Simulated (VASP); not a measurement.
An input for VASP 6.6.1 (B):

File INCAR:

```
PREC = Accurate
ENCUT = 520
EDIFF = 1E-6
ISMEAR = 0
SIGMA = 0.1
LREAL = False
LASPH = True
NELM = 60
ALGO = Normal
ISIF = 2
LWAVE = False
LCHARG = False
LDIPOL = True
IDIPOL = 3
DIPOL = 0.5 0.5 0.294
GGA = PE
NBANDS = 12
```

KPOINTS

```
Automatic mesh
0
Gamma
  16 16 1
```

The input POSCAR:

```
B
1.0
    2.9893216254     -0.1187304287      0.0000000000
   -0.8237624060      2.8760313269      0.0000000000
    0.0000000000      0.0000000000     23.8000000000
B
3
Direct
    0.7822603102      0.2177396898      0.2941176471
    0.4489301161      0.5510698839      0.2941176471
    0.1155940137      0.8844059863      0.2941176471
```

Potentials or basis: VASP PAW PBE potentials, release 64 (B).

Command:

```bash
$ cat potpaw_PBE.64/B/POTCAR > POTCAR
$ mpirun -np 1 vasp_std > vasp.out
```

**Question.** How does this run end?

**Answer.** The run stopped without a result. It printed:

OUTCAR:

```text
PREC = Accurate
   ENCUT = 520
   EDIFF = 1E-6
   ISMEAR = 0
   LREAL = False
   LASPH = True
   NELM = 60
   ISIF = 2
   GGA = PE

[... 36 lines left out ...]
|     E        R     R  R     R  O     O  R     R     ###     ###     ###     |
|     E        R     R  R     R  O     O  R     R     ###     ###     ###     |
|     EEEEE    RRRRRR   RRRRRR   O     O  RRRRRR       #       #       #      |
|     E        R   R    R   R    O     O  R   R                               |
|     E        R    R   R    R   O     O  R    R      ###     ###     ###     |
|     EEEEEEE  R     R  R     R  OOOOOOO  R     R     ###     ###     ###     |
|                                                                             |
|     PRICELV: current lattice and primitive lattice are incommensurate       |
|     within SYMPREC.                                                         |
|                                                                             |
|       ---->  I REFUSE TO CONTINUE WITH THIS SICK JOB ... BYE!!! <----       |
|                                                                             |
 -----------------------------------------------------------------------------
```

On the terminal:

```text
POSCAR found type information on POSCAR B
 POSCAR found :  1 types and       3 ions
[... 18 lines left out ...]

1
```

The PBE single point behind this (3 atoms in its input) lasted 0.5 s of wall time on one MPI rank of AMD EPYC 9R14 (Zen 4). The host was shared with other jobs.
